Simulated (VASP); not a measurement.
BN (zinc blende): the PBEsol highest Γ mode (no LO-TO splitting) against the volume, with the cell scaled uniformly; PBEsol's own equilibrium is at 5.869 Å³/atom. VASP (PAW), 520 eV cut-off, 15×15×15 Γ-centred mesh, Gaussian smearing of 0.010 eV, potentials B N.  Fit ln ω as a straight line in ln V.

```tsv
V (Å³/atom)	ln(ω/cm⁻¹)
5.165	7.1061
5.341	7.0671
5.517	7.0288
5.693	6.9913
5.869	6.9545
6.045	6.9182
```

Task: Fit the rows as the text says and predict the value at 6.221.

Result: The slope is -1.19, a mode Grüneisen parameter of 1.19. The line misses the rows by up to 0.0008 and gives 6.8848 at 6.221. The run gave 6.8825, -0.0023 from the line.

Left out are failed runs and those whose mesh is unfit for this quantity.

The compound is BN in the zinc blende structure.
